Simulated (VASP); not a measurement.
Si (diamond) is relaxed at rising pressure, each step from the one before. Symmetry mostly holds the structure type, and other phases were not tried. The mesh follows the cell, and a change of mesh leaves a small step in the series.

Given:

Space group Fd-3m, origin choice 1 (No. 227); a = b = c = 5.4029 Å, α = β = γ = 90.00°

| atom | site | symmetry | x | y | z |
|---|---|---|---|---|---|
| Si | 8b | -43m | 0.5000 | 0.5000 | 0.5000 |
(The calculation used a cell of 2 atoms; values per cell refer to that cell.)

Computed with LDA (Ceperley-Alder, Perdew-Zunger), VASP's LDA PAW potentials (set 64) (plane waves; VASP). Run with 500 eV cut-off, 8×8×8 Γ-centred mesh, Gaussian smearing of 0.050 eV (at 30 and 45 GPa first-order Methfessel–Paxton smearing of 0.1 eV), potentials Si.

```csv
P (GPa),V (Å³/atom),H − H(0) (eV/atom),space group,k-mesh
0,19.72,0.000,Fd-3m,8×8×8
5,18.82,0.599,Fd-3m,9×9×9
10,18.09,1.175,Fd-3m,9×9×9
20,16.95,2.267,Fd-3m,9×9×9
30,16.08,3.295,Fd-3m,12×12×12
45,15.07,4.751,Fd-3m,13×13×13
```

Pressures at which the relaxation failed are left out.

The compound is Si in the diamond structure.
